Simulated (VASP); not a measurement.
These are TPSS meta-GGA, VASP's PBE PAW potentials (set 64) (plane waves; VASP) values and carry that method's errors.

VASP input:

File KPOINTS:
```
K-points
0
Gamma
 7 7 7
```

File POSCAR:
```
PbSe
1
    0.0000000000     3.1572200970     3.1572200970
    3.1572200970     0.0000000000     3.1572200970
    3.1572200970     3.1572200970     0.0000000000
Pb Se
1 1
Direct
  0.0000000000   0.0000000000   0.0000000000
  0.5000000000   0.5000000000   0.5000000000
```

INCAR:
```
ALGO = Normal
EDIFF = 1E-7
ENCUT = 520
ISIF = 2
ISMEAR = 0
LASPH = .TRUE.
LCHARG = .FALSE.
LMAXMIX = 4
LMIXTAU = .TRUE.
LREAL = .FALSE.
LWAVE = .FALSE.
METAGGA = TPSS
NELM = 100
PREC = Accurate
SIGMA = 0.05
SYSTEM = PbSe
```

POTCAR, in this order: Pb_d Se (PBE.64 set). Program: vasp_std.

Problem. What will the output report for the number of irreducible k-points (NKPTS), largest plane-wave count, number of space-group operations, FFT grid (NGX, NGY, NGZ)?

Solution. 
```json
{
 "number of irreducible k-points (NKPTS)": "20",
 "largest_plane_wave_count": "1720",
 "number_of_space_group_operations": "48",
 "FFT grid (NGX, NGY, NGZ)": "36 × 36 × 36"
}
```

The compound is PbSe in the rock salt structure. This cell is one point of a volume scan, at 1.06 of the reference volume.
